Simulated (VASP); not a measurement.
Calculation: PBE GGA, VASP's PBE PAW potentials (set 64) (plane waves; VASP).

VASP input:

**KPOINTS**
```
Automatic mesh
0
Gamma
5 5 7
0 0 0
```

File POSCAR:
```
TiO2
1
    4.6515876266    -0.0000000000     0.0000000000
   -0.0000000000     4.6515876266     0.0000000000
    0.0000000000     0.0000000000     2.9737939892
Ti O
2 4
Direct
  0.5000000000   0.5000000000   0.0000000000
  0.0000000000   1.0000000000   0.5000000000
  0.6955320418   0.6955320418   0.5000000000
  0.3044679582   0.3044679582   0.5000000000
  0.8044679582   0.1955320418   0.0000000000
  0.1955320418   0.8044679582   1.0000000000
```

### INCAR
```
ALGO = Normal
EDIFF = 1E-6
EDIFFG = -0.02
ENCUT = 480
GGA = PE
IBRION = 2
ISIF = 3
ISMEAR = 0
LASPH = .TRUE.
LCHARG = .FALSE.
LMAXMIX = 4
LREAL = .FALSE.
LWAVE = .FALSE.
NELM = 100
NSW = 60
PREC = Accurate
SIGMA = 0.05
SYSTEM = TiO2
```

POTCAR, in this order: Ti O (PBE.64 set). Program: vasp_std.

What VASP printed:

File OUTCAR:
```
 ion  position               nearest neighbor table
   1  0.500  0.500  0.000-   3 1.97   4 1.97   3 1.97   4 1.97   5 2.00   6 2.00
   2  0.000  0.000  0.500-   5 1.97   6 1.97   5 1.97   6 1.97   3 2.00   4 2.00
   3  0.696  0.696  0.500-   1 1.97   1 1.97   2 2.00
   4  0.304  0.304  0.500-   1 1.97   1 1.97   2 2.00
   5  0.804  0.196  0.000-   2 1.97   2 1.97   1 2.00
   6  0.196  0.804  0.000-   2 1.97   2 1.97   1 2.00
  LATTYP: Found a simple tetragonal cell.
 ALAT       =     4.6515876266
 C/A-ratio  =     0.6393073135
 Subroutine PRICEL returns:
 Original cell was already a primitive cell.
 Subroutine GETGRP returns: Found 16 space group operations
The static configuration has the point symmetry D_2h.
 The point group associated with its full space group is D_4h.
The dynamic configuration has the point symmetry D_2h.
 Subroutine INISYM returns: Found 16 space group operations
 Subroutine IBZKPT returns following result:
 Found     24 irreducible k-points:

 Following reciprocal coordinates:
            Coordinates               Weight
  0.000000  0.000000  0.000000      1.000000
  0.200000  0.000000  0.000000      4.000000
  0.400000  0.000000  0.000000      4.000000
...
```

File OSZICAR:
```
       N       E                     dE             d eps       ncg     rms          rms(c)
DAV:   1     0.356449704682E+03    0.35645E+03   -0.13607E+04   960   0.148E+03
DAV:   2    -0.443460900890E+01   -0.36088E+03   -0.34992E+03  1252   0.363E+02
DAV:   3    -0.685464791609E+02   -0.64112E+02   -0.63448E+02  1288   0.177E+02
DAV:   4    -0.710226076372E+02   -0.24761E+01   -0.24725E+01  1144   0.399E+01
DAV:   5    -0.711061837889E+02   -0.83576E-01   -0.83526E-01  1208   0.734E+00    0.426E+01
DAV:   6    -0.543394405796E+02    0.16767E+02   -0.12256E+02  1300   0.743E+01    0.146E+01
DAV:   7    -0.535203809636E+02    0.81906E+00   -0.22815E+01  1388   0.397E+01    0.132E+01
DAV:   8    -0.533488070037E+02    0.17157E+00   -0.11324E+01  1092   0.274E+01    0.763E+00
DAV:   9    -0.528101291544E+02    0.53868E+00   -0.36500E+00  1168   0.165E+01    0.460E-01
DAV:  10    -0.528252616425E+02   -0.15132E-01   -0.16611E-01  1180   0.229E+00    0.392E-01
DAV:  11    -0.528320486696E+02   -0.67870E-02   -0.10080E-01  1468   0.218E+00    0.740E-01
DAV:  12    -0.528240413396E+02    0.80073E-02   -0.63216E-02  1412   0.190E+00    0.947E-02
DAV:  13    -0.528240130196E+02    0.28320E-04   -0.10566E-03  1128   0.247E-01    0.330E-02
DAV:  14    -0.528240002117E+02    0.12808E-04   -0.13499E-04  1500   0.799E-02    0.943E-03
DAV:  15    -0.528239983917E+02    0.18200E-05   -0.49259E-06  1092   0.207E-02    0.830E-04
DAV:  16    -0.528239983720E+02    0.19646E-07   -0.95591E-08   624   0.259E-03
   1 F= -.52823998E+02 E0= -.52823998E+02  d E =-.528240E+02
       N       E                     dE             d eps       ncg     rms          rms(c)
DAV:   1    -0.528248959868E+02   -0.89760E-03   -0.61805E-02   968   0.214E+00    0.184E-01
DAV:   2    -0.528245757857E+02    0.32020E-03   -0.17703E-03  1084   0.397E-01    0.111E-01
DAV:   3    -0.528243887386E+02    0.18705E-03   -0.36180E-04  1108   0.181E-01    0.387E-02
DAV:   4    -0.528243807221E+02    0.80166E-05   -0.12943E-04  1316   0.928E-02    0.143E-02
DAV:   5    -0.528243789914E+02    0.17307E-05   -0.18347E-05  1216   0.305E-02    0.736E-03
DAV:   6    -0.528243787264E+02    0.26495E-06   -0.23247E-06   812   0.151E-02
   2 F= -.52824379E+02 E0= -.52824379E+02  d E =-.380354E-03
```

File OUTCAR:
```
------------------------ aborting loop because EDIFF is reached ----------------------------------------
  FORCE on cell =-STRESS in cart. coord.  units (eV):
  Direction    XX          YY          ZZ          XY          YZ          ZX
  --------------------------------------------------------------------------------------
  Total        0.0304407      0.0304407     -0.0384756     -0.0000000      0.0000000      0.0000000
  in kB        0.7572778      0.7572778     -0.9571644     -0.0000000      0.0000000      0.0000000
  external PRESSURE =       0.1857971 kB  Pullay stress =       0.0000000 kB
  volume of cell :       64.40
      direct lattice vectors                 reciprocal lattice vectors
     4.657005385  0.000000000  0.000000000     0.214730265 -0.000000000  0.000000000
     0.000000000  4.657005385  0.000000000    -0.000000000  0.214730265  0.000000000
     0.000000000  0.000000000  2.969587253     0.000000000  0.000000000  0.336747135
 POSITION                                       TOTAL-FORCE (eV/Angst)
 -----------------------------------------------------------------------------------
      2.32850      2.32850      0.00000        -0.000000      0.000000     -0.000000
      0.00000      0.00000      1.48479         0.000000      0.000000     -0.000000
      3.23859      3.23859      1.48479        -0.001850     -0.001850     -0.000000
      1.41842      1.41842      1.48479         0.001850      0.001850      0.000000
      3.74692      0.91009      0.00000         0.001850     -0.001850     -0.000000
      0.91009      3.74692      2.96959        -0.001850      0.001850      0.000000
 -----------------------------------------------------------------------------------
    total drift:                                0.000000      0.000000      0.000000
  FREE ENERGIE OF THE ION-ELECTRON SYSTEM (eV)
  ---------------------------------------------------
  free  energy   TOTEN  =       -52.8243787264 eV

  energy  without entropy=      -52.8243787264  energy(sigma->0) =      -52.82437873

 reached required accuracy - stopping structural energy minimisation
```
(Selected blocks of OUTCAR.)

File CONTCAR:
```
TiO2
   1.00000000000000
     4.6570053850548092    0.0000000000000000    0.0000000000000000
     0.0000000000000000    4.6570053850548092    0.0000000000000000
     0.0000000000000000    0.0000000000000000    2.9695872525663614
  Ti              O
     2     4
Direct
     0.5000000000000000    0.5000000000000000    0.0000000000000000
     0.0000000000000000    0.0000000000000000    0.5000000000000000
     0.6954231827628203    0.6954231827628203    0.5000000000000000
     0.3045768172371796    0.3045768172371796    0.5000000000000000
     0.8045768172371797    0.1954231827628204    0.0000000000000000
     0.1954231827628204    0.8045768172371797    1.0000000000000000
```

The structure comes from a computed database's TiO2 entry (P4_2/mnm); how it stands against other phases isn't given here. This run relaxes it. Symmetry was kept, so distortions that lower it aren't found. The start is the result of an earlier pass.
